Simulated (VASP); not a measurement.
VASP runs on CdO (rock salt) share one base input (PBE GGA, plane waves, VASP's PBE PAW potentials (set 64)) and change the settings named in each case.

File POSCAR:
```
CdO
1
    0.0000000000     2.3970000000     2.3970000000
    2.3970000000     0.0000000000     2.3970000000
    2.3970000000     2.3970000000     0.0000000000
Cd O
1 1
Direct
  0.0000000000   0.0000000000   0.0000000000
  0.5000000000   0.5000000000   0.5000000000
```

**INCAR**
```
ISMEAR=0   # Gaussian
GGA=PE
EDIFF=1E-6   # SCF stop (eV)
SIGMA=0.05
NELM=100
ALGO=Normal   # blocked Davidson
LCHARG=.False.
LASPH=.True.   # aspherical one-centre terms
LWAVE=.False.
LREAL=.False.   # projection in real space or not
ISIF=2   # forces and stress, cell fixed
ENCUT=520   # plane-wave cut-off (eV)
SYSTEM=CdO
PREC=Accurate
LMAXMIX=4   # l cut-off of mixed one-centre charges
```

KPOINTS:
```
Automatic mesh
0
Gamma
9 9 9
0 0 0
```

POTCAR, in this order: Cd O (PBE.64 set). Program: vasp_std.

```json
[
 {"change": "base run", "P (GPa)": "-0.88", "electronic steps": "13"},
 {"change": "NBANDS = 10", "P (GPa)": "-0.85", "electronic steps": "13"},
 {"change": "NBANDS = 11", "P (GPa)": "-0.85", "electronic steps": "13"},
 {"change": "NBANDS = 17", "P (GPa)": "-0.92", "electronic steps": "12"},
 {"change": "NBANDS = 26", "P (GPa)": "-0.88", "electronic steps": "13"}
]
```

The compound is CdO in the rock salt structure. The cell was not relaxed at this level. The total energies of all five runs agree within the SCF stop of 1E-6 eV. The small, irregular differences in pressure are what that stop leaves unconverged in the density, not a physical effect of the number of bands.
